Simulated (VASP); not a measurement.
# NbCrF6 (P1) in VASP: single point with PBEsol

Aim: the single point of NbCrF6 with PBEsol.

Program: VASP 6.6.1. These are calculated values, not measurements. Logs are shortened: lines on timing, memory, paths and dates and some standing lists are left out, and cuts for length are marked.

### 1 The structure

The typed cell holds 8 atoms: a = 5.648 Å, b = 5.608 Å, c = 5.881 Å, α = 60.50°, β = 61.59°, γ = 90.38°.

The cell was built by a generator and needn't be a form met in nature.

### 2 Single point, PBEsol

Contents of INCAR:

```
SYSTEM = NbCrF6
PREC     = Accurate       ! precision mode
ENCUT    = 520            ! plane-wave cutoff, eV
EDIFF    = 1E-6           ! SCF threshold, eV
ISMEAR   = -1             ! smearing method
SIGMA    = 0.1            ! smearing width, eV
LREAL    = .FALSE.        ! projectors in reciprocal space
LASPH    = .TRUE.         ! aspherical terms in the spheres
NELM     = 60             ! most SCF steps
ALGO     = Fast           ! electronic algorithm
ISIF     = 2              ! what is computed and relaxed
LWAVE    = .FALSE.        ! write WAVECAR
LCHARG   = .FALSE.        ! write CHGCAR
GGA      = PS             ! functional
NBANDS   = 44             ! bands
```

Contents of KPOINTS:

```
Automatic mesh
0
Gamma
  4 4 4
  0.5 0.5 0.5
```

Contents of POSCAR:

```
NbCrF6
1.0
   -0.0184400000      5.6476500000      0.0049490000
    5.6074620000     -0.0184400000     -0.0723410000
    2.8496980000      2.8108290000     -4.3082640000
Nb Cr F
1 1 6
Direct
    0.0086790000      0.9991140000      0.0085290000
    0.5164310000      0.4936050000      0.0063570000
    0.2407690000      0.2132270000      0.0259290000
    0.2303900000      0.7679080000      0.9988600000
    0.7226730000      0.7377830000      0.0078200000
    0.7589300000      0.2709520000      0.0027390000
    0.2210950000      0.2241980000      0.5767950000
    0.7770600000      0.7740090000      0.4194310000
```

Potentials or basis: VASP PAW PBE potentials, release 64 (Nb_sv, Cr_pv, F).

The run is started by

```sh
cat potpaw_PBE.64/Nb_sv/POTCAR potpaw_PBE.64/Cr_pv/POTCAR potpaw_PBE.64/F/POTCAR > POTCAR
mpirun -np 1 vasp_std > vasp.out
```

OUTCAR:

```text
SYSTEM = NbCrF6
   PREC = Accurate
   ENCUT = 520
   EDIFF = 1E-6
   ISMEAR = -1
   LREAL = .FALSE.
   LASPH = .TRUE.
   NELM = 60
   ISIF = 2
   GGA = PS

 ion  position               nearest neighbor table
   1  0.009  0.999  0.009-   8 1.76   4 1.81   3 1.84   7 1.85   6 2.08   5 2.18
   2  0.516  0.494  0.006-   5 1.80   6 1.86   3 2.13   4 2.24   7 2.44   8 2.52
   3  0.241  0.213  0.026-   1 1.84   2 2.13
   4  0.230  0.768  0.999-   1 1.81   2 2.24
   5  0.723  0.738  0.008-   2 1.80   1 2.18
   6  0.759  0.271  0.003-   2 1.86   1 2.08
   7  0.221  0.224  0.577-   1 1.85   2 2.44
   8  0.777  0.774  0.419-   1 1.76   2 2.52

  LATTYP: Found a triclinic cell.
 ALAT       =     5.7925011019
 B/A-ratio  =     0.9749989120
 C/A-ratio  =     0.9681411931
 COS(alpha) =     0.0065642358
 COS(beta)  =     0.4682227237
 COS(gamma) =     0.4893473728

  Lattice vectors:

 A1 = (   2.7577640000,  -2.8292690000,   4.2359230000)
 A2 = (   0.0184400000,  -5.6476500000,  -0.0049490000)
 A3 = (   5.6074620000,  -0.0184400000,  -0.0723410000)

Analysis of symmetry for initial positions (statically):
=====================================================================
 Subroutine PRICEL returns:
 Original cell was already a primitive cell.

 Routine SETGRP: Setting up the symmetry group for a
 triclinic supercell.

 Subroutine GETGRP returns: Found  1 space group operations
 (whereof  1 operations were pure point group operations)
 out of a pool of  2 trial point group operations.

The static configuration has the point symmetry C_1 .

Analysis of symmetry for dynamics (positions and initial velocities):
=====================================================================
 Subroutine PRICEL returns:
 Original cell was already a primitive cell.

 Routine SETGRP: Setting up the symmetry group for a
 triclinic supercell.

 Subroutine GETGRP returns: Found  1 space group operations
 (whereof  1 operations were pure point group operations)
 out of a pool of  2 trial point group operations.

The dynamic configuration has the point symmetry C_1 .

 Subroutine INISYM returns: Found  1 space group operations
 (whereof  1 operations are pure point group operations),
 and found     1 'primitive' translations

----------------------------------------------------------------------------------------

                                     Primitive cell

  volume of cell :     135.3471

  direct lattice vectors                    reciprocal lattice vectors
    -0.018440000  5.647650000  0.004949000     0.002089313  0.176969231  0.116841530
     5.607462000 -0.018440000 -0.072341000     0.179874363  0.000482768  0.119292734
     2.849698000  2.810829000 -4.308264000    -0.003017910  0.000195182 -0.233980904

  length of vectors
     5.647682272  5.607958928  5.880703789     0.212071727  0.215837383  0.234000448

  position of ions in fractional coordinates (direct lattice)
     0.008679000  0.999114000  0.008529000
     0.516431000  0.493605000  0.006357000
     0.240769000  0.213227000  0.025929000
     0.230390000  0.767908000  0.998860000
     0.722673000  0.737783000  0.007820000
     0.758930000  0.270952000  0.002739000
     0.221095000  0.224198000  0.576795000
     0.777060000  0.774009000  0.419431000

  ion indices of the primitive-cell ions
   primitive index   ion index
                 1           1
                 2           2
                 3           3
                 4           4
                 5           5
                 6           6
                 7           7
                 8           8

----------------------------------------------------------------------------------------

 KPOINTS: Automatic mesh

Automatic generation of k-mesh.
 Grid dimensions read from file:
 generate k-points for:    4    4    4

 Generating k-lattice:

  Cartesian coordinates                     Fractional coordinates (reciprocal lattice)
     0.000522328  0.044242308  0.029210383     0.250000000  0.000000000 -0.000000000
     0.044968591  0.000120692  0.029823184     0.000000000  0.250000000  0.000000000
    -0.000754477  0.000048796 -0.058495226     0.000000000  0.000000000  0.250000000

  Length of vectors
     0.053017932  0.053959346  0.058500112

  Shift w.r.t. Gamma in fractional coordinates (k-lattice)
     0.500000000  0.500000000  0.500000000

 Subroutine IBZKPT returns following result:
 ===========================================

 Found     32 irreducible k-points:

 Following reciprocal coordinates:
            Coordinates               Weight
  0.125000  0.125000  0.125000      2.000000
  0.375000  0.125000  0.125000      2.000000
 -0.375000  0.125000  0.125000      2.000000
 -0.125000  0.125000  0.125000      2.000000
  0.125000  0.375000  0.125000      2.000000
  0.375000  0.375000  0.125000      2.000000
[... 16 lines left out ...]
 -0.375000  0.375000  0.375000      2.000000
 -0.125000  0.375000  0.375000      2.000000
 [... further k-points ...]
   k-points           NKPTS =     32   k-points in BZ     NKDIM =     32   number of bands    NBANDS=     44
   number of dos      NEDOS =    301   number of ions     NIONS =      8
   total plane-waves  NPLWV =  84672
   dimension x,y,z NGX =    42 NGY =   42 NGZ =   48
   dimension x,y,z NGXF=    84 NGYF=   84 NGZF=   96
   ions per type =               1   1   6
   NGX,Y,Z   is equivalent  to a cutoff of  12.36, 12.45, 13.57 a.u.
   NGXF,Y,Z  is equivalent  to a cutoff of  24.73, 24.90, 27.14 a.u.
 SYSTEM =  NbCrF6
   PREC   = accura    normal or accurate (medium, high low for compatibility)
   ISTART =      0    job   : 0-new  1-cont  2-samecut
   ICHARG =      2    charge: 1-file 2-atom 10-const
   ISPIN  =      1    spin polarized calculation?
   LNONCOLLINEAR =      F non collinear calculations
   LSORBIT =      F    spin-orbit coupling
   LASPH  =      T    aspherical Exc in radial PAW
   ENCUT  =  520.0 eV  38.22 Ry    6.18 a.u.  10.50 10.43 10.93*2*pi/ulx,y,z
   NELM   =     60;   NELMIN=  2; NELMDL= -5     # of ELM steps
   EDIFF  = 0.1E-05   stopping-criterion for ELM
   LREAL  =      F    real-space projection
   EDIFFG = 0.1E-04   stopping-criterion for IOM
   NSW    =      0    number of steps for IOM
   IBRION =     -1    ionic relax: 0-MD 1-quasi-New 2-CG
   NFREE  =      0    steps in history (QN), initial steepest desc. (CG)
   ISIF   =      2    stress and relaxation
   ISYM   =      2    0-nonsym 1-usesym 2-fastsym
   POTIM  = 0.5000    time-step for ionic-motion
   TEBEG  =    0.0;   TEEND  =   0.0 temperature during run
   PSTRESS=    0.0 pullay stress
   NELECT =      67.0000    total number of electrons
   NUPDOWN=      -1.0000    fix difference up-down
   EMIN   =  10.00;   EMAX   =-10.00  energy-range for DOS
   EFERMI =   0.00;   METHOD = LEGACY
   ISMEAR =    -1;   SIGMA  =   0.10  broadening in eV -4-tet -1-fermi 0-gaus
   EFERMI_NEDOS =   21; number of points for ismear=-14 and -15
   IALGO  =     68    algorithm
   IMIX   =      4    mixing-type and parameters
     AMIX     =   0.40;   BMIX     =  1.00
     AMIX_MAG =   1.60;   BMIX_MAG =  1.00
  volume/ion in A,a.u.               =      16.92       114.17
  Fermi-wavevector in a.u.,A,eV,Ry     =   1.295041  2.447272 22.818745  1.677130
  Thomas-Fermi vector in A             =   2.426586
   LORBIT       =      0    0 simple, 1 ext, 2 COOP (PROOUT), +10 PAW based schemes
   GGA     = PS    functional components
   LHFCALC =     F    Hartree Fock is set to
   AEXX    =    0.0000 exact exchange contribution
   IVDW    =     0    specifies the selected vdW correction
   LEPSILON=     F    determine dielectric tensor
   LRPA    =     F    only Hartree local field effects (RPA)
 non-spin polarized calculation
 RMM-DIIS sequential band-by-band and
  energy-cutoff  :      520.00
  volume of cell :      135.35
 maximum number of plane-waves:      3660
 NGX is ok and might be reduce to    42
   NGX = 21   NGY = 21   NGZ = 21

 number of electron      67.0000005 magnetization

 Free energy of the ion-electron system (eV)
  ---------------------------------------------------
  ext. energy  EPLUGINS =         0.00000000
  ---------------------------------------------------
  free energy    TOTEN  =       -50.52109151 eV

  energy without entropy =      -50.17770216  energy(sigma->0) =      -50.34939683

 E-fermi :   3.0758     XC(G=0):  -8.2176

 val. band max:        3.0646670513   @ k =  -0.3750   0.3750   0.3750
 cond. band min:       3.0855156058   @ k =   0.3750   0.3750   0.3750
 fundamental gap:      0.0208485545
 Fermi energy:         3.0758149313

 k-point     1 :       0.1250    0.1250    0.1250
  band No.  band energies     occupation
      1     -54.7989      2.00000
      2     -40.4286      2.00000
      3     -40.2789      2.00000
      4     -39.9420      2.00000
      5     -32.0250      2.00000
      6     -31.4063      2.00000
[... 36 lines left out ...]
     43       9.0753      0.00000
     44      10.0307      0.00000

 k-point     2 :       0.3750    0.1250    0.1250
  band No.  band energies     occupation
      1     -54.7989      2.00000
      2     -40.4286      2.00000
      3     -40.2789      2.00000
      4     -39.9420      2.00000
      5     -32.0255      2.00000
      6     -31.4069      2.00000
[... 36 lines left out ...]
     43       8.4419      0.00000
     44       9.8710      0.00000

 k-point     3 :      -0.3750    0.1250    0.1250
  band No.  band energies     occupation
      1     -54.7989      2.00000
      2     -40.4286      2.00000
      3     -40.2789      2.00000
      4     -39.9420      2.00000
      5     -32.0256      2.00000
      6     -31.4075      2.00000
[... 976 lines left out ...]
     43       8.3917      0.00000
     44       8.7279      0.00000

 k-point    24 :      -0.1250    0.3750    0.3750
  band No.  band energies     occupation
      1     -54.7989      2.00000
      2     -40.4286      2.00000
      3     -40.2789      2.00000
      4     -39.9420      2.00000
      5     -32.0255      2.00000
      6     -31.4077      2.00000
[... 36 lines left out ...]
     43       8.1177      0.00000
     44       9.7155      0.00000

 [... further k-points ...]

------------------------ aborting loop because EDIFF is reached ----------------------------------------

  FORCE on cell =-STRESS in cart. coord.  units (eV):
  Direction    XX          YY          ZZ          XY          YZ          ZX
  --------------------------------------------------------------------------------------
  -------------------------------------------------------------------------------------
  Total        4.4738535      3.3358130     11.4359084     -0.5484105      0.5843123      0.3554494
  in kB       52.9594303     39.4878274    135.3730506     -6.4918328      6.9168216      4.2076473
  external PRESSURE =      75.9401028 kB  Pullay stress =       0.0000000 kB

 VOLUME and BASIS-vectors are now :
 -----------------------------------------------------------------------------
  energy-cutoff  :      520.00
  volume of cell :      135.35
      direct lattice vectors                 reciprocal lattice vectors
    -0.018440000  5.647650000  0.004949000     0.002089313  0.176969231  0.116841530
     5.607462000 -0.018440000 -0.072341000     0.179874363  0.000482768  0.119292734
     2.849698000  2.810829000 -4.308264000    -0.003017910  0.000195182 -0.233980904

 POSITION                                       TOTAL-FORCE (eV/Angst)
 -----------------------------------------------------------------------------------
      5.62664      0.05457     -0.10898         0.860791     -4.827791      2.614290
      2.77646      2.92539     -0.06054        -0.686339     -2.598358     -0.272282
      1.26511      1.42873     -0.12594         2.440286      2.466372     -0.022235
      7.14822      4.09463     -4.35776        -3.445103      3.091406      0.009784
      4.14605      4.08978     -0.08349         1.938192      1.829454      0.169609
      1.51316      4.28887     -0.02765        -0.911229      0.732702      0.014029
      2.89680      2.86581     -2.50011         0.019663     -0.228388      3.550602
      5.52115      5.55324     -1.85917        -0.216260     -0.465397     -6.063797
 -----------------------------------------------------------------------------------
    total drift:                                0.000588      0.001981     -0.000312

  FREE ENERGIE OF THE ION-ELECTRON SYSTEM (eV)
  ---------------------------------------------------
  free  energy   TOTEN  =       -50.5210915103 eV

  energy  without entropy=      -50.1777021577  energy(sigma->0) =      -50.34939683
```

Run time: 5.7 min. Hardware: 1 thread of AMD EPYC 9R45 (Zen 5), shared host; peak memory 0.34 GiB.

Results:

```
Free energy            : -50.5211 eV
Pressure               : 7.6 GPa
Largest force          : 6.085 eV/Å
Band gap on the k mesh : none (metal or under the smearing width)
```

Forces in eV/Å, atoms in the order of the input:
```
Nb   0.861 -4.828  2.614
Cr  -0.686 -2.598 -0.272
F    2.440  2.466 -0.022
F   -3.445  3.091  0.010
F    1.938  1.829  0.170
F   -0.911  0.733  0.014
F    0.020 -0.228  3.551
F   -0.216 -0.465 -6.064
```

Stress tensor (GPa, compression positive):
```
 5.30 -0.65  0.42
-0.65  3.95  0.69
 0.42  0.69 13.54
```

Caveat: the k mesh is coarse (spacing up to 0.37 Å⁻¹), so the values aren't converged; the PAW data sets were made with another functional, which shifts forces and pressure a little; an odd number of electrons without spin polarisation forces a metal; a magnetic or distorted state may lie lower; the run has no spin polarisation; semilocal functionals often make such compounds metallic where correlation or magnetic order opens a gap, which also shifts bond lengths. With open d or f shells a metallic result of PBEsol can be an artefact of self-interaction; +U or a hybrid may open a gap.
